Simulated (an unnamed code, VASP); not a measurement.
# RbTaCl3 in two plane-wave programs, part 2 of 2

Aim: how closely do two programs agree when they are given the same cell, functional and k mesh? The cell is generated by rule, not measured, and may not be a known phase. The cell is taken from a series of runs on this material, whose earlier steps may have relaxed, scaled, displaced or heated it; both programs get it as it stands.

VASP 6.6.1 and the unnamed code.

So far: Set-up; the unnamed code: relaxation of cell and atoms, PBEsol; VASP: relaxation of cell and atoms, PBEsol.

## 3. VASP: relaxation of cell and atoms, PBEsol (continued)

Level of this step: VASP Kohn-Sham DFT of a periodic cell, PBEsol, VASP PAW PBE potentials, recommended; plane waves and PAW (Rb_sv, Ta_pv, Cl); invented cell (VASP).

Numbers of over 12 decimals in the logs are rounded to 6 here.

OUTCAR, selected parts (step 3):

```text
 ion  position               nearest neighbor table
   1  0.000  0.000  0.000-   3 3.79   4 3.79   5 3.79   4 3.79   5 3.79   3 3.79   5 3.79   5 3.79
                             3 3.79   4 3.79   4 3.79   3 3.79   2 4.65   2 4.65   2 4.65   2 4.65
   2  0.500  0.500  0.500-   3 2.68   4 2.68   5 2.68   3 2.68   4 2.68   5 2.68   1 4.65   1 4.65
                             1 4.65   1 4.65   1 4.65   1 4.65   1 4.65   1 4.65
   3  0.500  0.500  0.000-   2 2.68   2 2.68   1 3.79   1 3.79   1 3.79   1 3.79
   4  0.500  0.000  0.500-   2 2.68   2 2.68   1 3.79   1 3.79   1 3.79   1 3.79
   5  0.000  0.500  0.500-   2 2.68   2 2.68   1 3.79   1 3.79   1 3.79   1 3.79

----------------------------------------------------------------------------------------

  volume of cell :     154.4911

  direct lattice vectors                    reciprocal lattice vectors
     5.365800000  0.000000000  0.000000000     0.186365500  0.000000000  0.000000000
     0.000000000  5.365800000  0.000000000     0.000000000  0.186365500  0.000000000
     0.000000000  0.000000000  5.365800000     0.000000000  0.000000000  0.186365500

 Following reciprocal coordinates:
            Coordinates               Weight
  0.000000  0.000000  0.000000      1.000000
  0.250000  0.000000  0.000000      6.000000
  0.500000  0.000000  0.000000      3.000000
  0.250000  0.250000  0.000000     12.000000
  0.500000  0.250000  0.000000     12.000000
  0.500000  0.500000  0.000000      3.000000
  0.250000  0.250000  0.250000      8.000000
  0.500000  0.250000  0.250000     12.000000
  0.500000  0.500000  0.250000      6.000000
  0.500000  0.500000  0.500000      1.000000
   k-points           NKPTS =     10   k-points in BZ     NKDIM =     10   number of bands    NBANDS=     24
[...]
14      -0.7433      2.00000
     15      -0.7192      2.00000
     16      -0.7192      2.00000
     17      -0.5228      2.00000
     18      -0.0871      2.00000
     19      -0.0871      2.00000
     20       3.6498      2.00000
     21       4.5093      2.00000
     22       4.5093      2.00000
     23       5.7316      0.00000
     24       6.1560      0.00000

 k-point     3 :       0.5000    0.0000    0.0000
  band No.  band energies     occupation
      1     -30.4688      2.00000
      2     -30.4558      2.00000
      3     -30.4558      2.00000
      4     -23.2217      2.00000
      5     -13.2652      2.00000
      6     -12.6753      2.00000
      7     -12.5898      2.00000
      8      -7.3660      2.00000
      9      -7.3660      2.00000
     10      -7.3123      2.00000
     11      -3.2461      2.00000
     12      -1.8521      2.00000
     13      -1.8521      2.00000
     14      -1.2187      2.00000
     15      -1.0967      2.00000
     16      -1.0967      2.00000
     17      -0.6600      2.00000
     18      -0.1662      2.00000
     19      -0.1662      2.00000
     20       3.7098      2.00000
     21       5.5298      0.00000
     22       5.5298      0.00000
     23       5.7427      0.00000
     24       6.2449      0.00000

 k-point     4 :       0.2500    0.2500    0.0000
  band No.  band energies     occupation
      1     -30.4623      2.00000
      2     -30.4623      2.00000
      3     -30.4559      2.00000
      4     -23.2220      2.00000
      5     -13.2303      2.00000
      6     -12.6542      2.00000
      7     -12.6449      2.00000
      8      -7.3915      2.00000
      9      -7.3659      2.00000
     10      -7.3410      2.00000
     11      -2.8958      2.00000
     12      -2.2627      2.00000
     13      -1.8763      2.00000
     14      -1.6344      2.00000
     15      -0.8762      2.00000
     16      -0.6938      2.00000
     17      -0.5038      2.00000
     18      -0.4415      2.00000
     19      -0.0369      2.00000
     20       4.4970      2.00000
     21       4.6016      2.00000
     22       5.0340      1.98737
     23       5.9232      0.00000
     24       7.7597      0.00000

 k-point     5 :       0.5000    0.2500    0.0000
  band No.  band energies     occupation
      1     -30.4686      2.00000
      2     -30.4622      2.00000
      3     -30.4557      2.00000
      4     -23.2202      2.00000
      5     -13.1117      2.00000
      6     -12.6460      2.00000
      7     -12.5954      2.00000
      8      -7.3777      2.00000
      9      -7.3514      2.00000
     10      -7.3504      2.00000
     11      -3.4322      2.00000
     12      -2.3414      2.00000
     13      -2.1002      2.00000
     14      -1.7262      2.00000
     15      -1.1755      2.00000
     16      -0.8110      2.00000
     17      -0.6379      2.00000
     18      -0.5703      2.00000
     19       0.0753      2.00000
     20       4.5906      2.00000
     21       5.5509      0.00000
     22       5.8695      0.00000
     23       5.9471      0.00000
     24       8.1320      0.00000

------------------------ aborting loop because EDIFF is reached ----------------------------------------

  FORCE on cell =-STRESS in cart. coord.  units (eV):
  Direction    XX          YY          ZZ          XY          YZ          ZX
  --------------------------------------------------------------------------------------
  augment   -38.55394   -38.55394   -38.55394    -0.00000     0.00000     0.00000
  -------------------------------------------------------------------------------------
  Total        0.0345340      0.0345340      0.0345340      0.0000000      0.0000000     -0.0000000
  in kB        0.4730350      0.4730350      0.4730350      0.0000000      0.0000000     -0.0000000
  external PRESSURE =       0.4730350 kB  Pullay stress =       0.0000000 kB

 VOLUME and BASIS-vectors are now :
 -----------------------------------------------------------------------------
  energy-cutoff  :      600.00
  volume of cell :      116.97
      direct lattice vectors                 reciprocal lattice vectors
     4.890517654 -0.000000000 -0.000000000     0.204477332 -0.000000000  0.000000000
     0.000000000  4.890517654  0.000000000     0.000000000  0.204477332 -0.000000000
    -0.000000000  0.000000000  4.890517654     0.000000000 -0.000000000  0.204477332

 POSITION                                       TOTAL-FORCE (eV/Angst)
 -----------------------------------------------------------------------------------
      0.00000      0.00000      0.00000         0.000000     -0.000000      0.000000
      2.44526      2.44526      2.44526        -0.000000      0.000000      0.000000
      2.44526      2.44526      0.00000         0.000000     -0.000000      0.000000
      2.44526      0.00000      2.44526         0.000000     -0.000000      0.000000
     -0.00000      2.44526      2.44526         0.000000     -0.000000      0.000000
 -----------------------------------------------------------------------------------
    total drift:                                0.000000     -0.000000     -0.000000

  FREE ENERGIE OF THE ION-ELECTRON SYSTEM (eV)
  ---------------------------------------------------
  free  energy   TOTEN  =       -24.3783341671 eV

  energy  without entropy=      -24.3663132494  energy(sigma->0) =      -24.37232371

 reached required accuracy - stopping structural energy minimisation

[... 5 further parts left out ...]
```

CONTCAR:

```
RbTaCl3
   1.00000000000000
     4.8905176543188373   -0.0000000000000000   -0.0000000000000000
     0.0000000000000000    4.8905176543188373    0.0000000000000000
    -0.0000000000000000    0.0000000000000000    4.8905176543188364
  Rb              Ta              Cl
     1     1     3
Direct
     0.0000000000000000    0.0000000000000000    0.0000000000000000
     0.5000000000000000    0.5000000000000000    0.5000000000000000
     0.5000000000000000    0.5000000000000000    0.0000000000000000
     0.5000000000000000    0.0000000000000000    0.5000000000000000
     0.0000000000000000    0.5000000000000000    0.5000000000000000
```

## 4. Comparison

Known differences besides the potentials themselves: the data sets hold 43 valence electrons in the unnamed code (on its default PAW (the set named soft_2) files) and 41 in VASP; the cutoff is 420 eV in the unnamed code and 600 eV in VASP; the unnamed code makes its cores anew for this functional, VASP keeps those of its PBE data sets; the unnamed code adds a Pulay correction to the stress that steers its cell, VASP none. Total energies have different zeros and are not compared.

Compared:

| quantity | unnamed code | VASP | difference |
| --- | --- | --- | --- |
| volume (Å³) | 116.61 | 116.97 | -0.31 % |
| edge a after relaxation, in the typed setting (Å) | 4.886 | 4.891 | -0.10 % |

## 5. Summary of results

```yaml
difference_in_volume_relaxation_of_cell_and_atoms_pbesol: -0.31 %
```

**Reading.** The difference in volume is -0.31 % (relaxation of cell and atoms, PBEsol), within the 1.2 % picked in this series as the mark of a large difference, as far as the stopping tolerances let one tell. The data sets hold unlike numbers of valence electrons (43 in the unnamed code and 41 in VASP), so part of the differences may come from the potentials. Such differences can come from data sets, numerical settings and the points named under the comparisons, not from the functional's error against experiment.

[Lines on the potential files, build, host, timing and source positions are cut from VASP's logs without a mark.]

[Logs are printed without paths, hosts, clocks, repeated set-up lines and the standing remarks that a program may print on its own settings, such as how far it seeks lower states.]

[Hosts, paths, dates, database ids (printed as entryN), source tags and the programs' standing remarks are cut or masked in the printed files.]

[VASP runs that did not converge can be left out without a line of their own.]
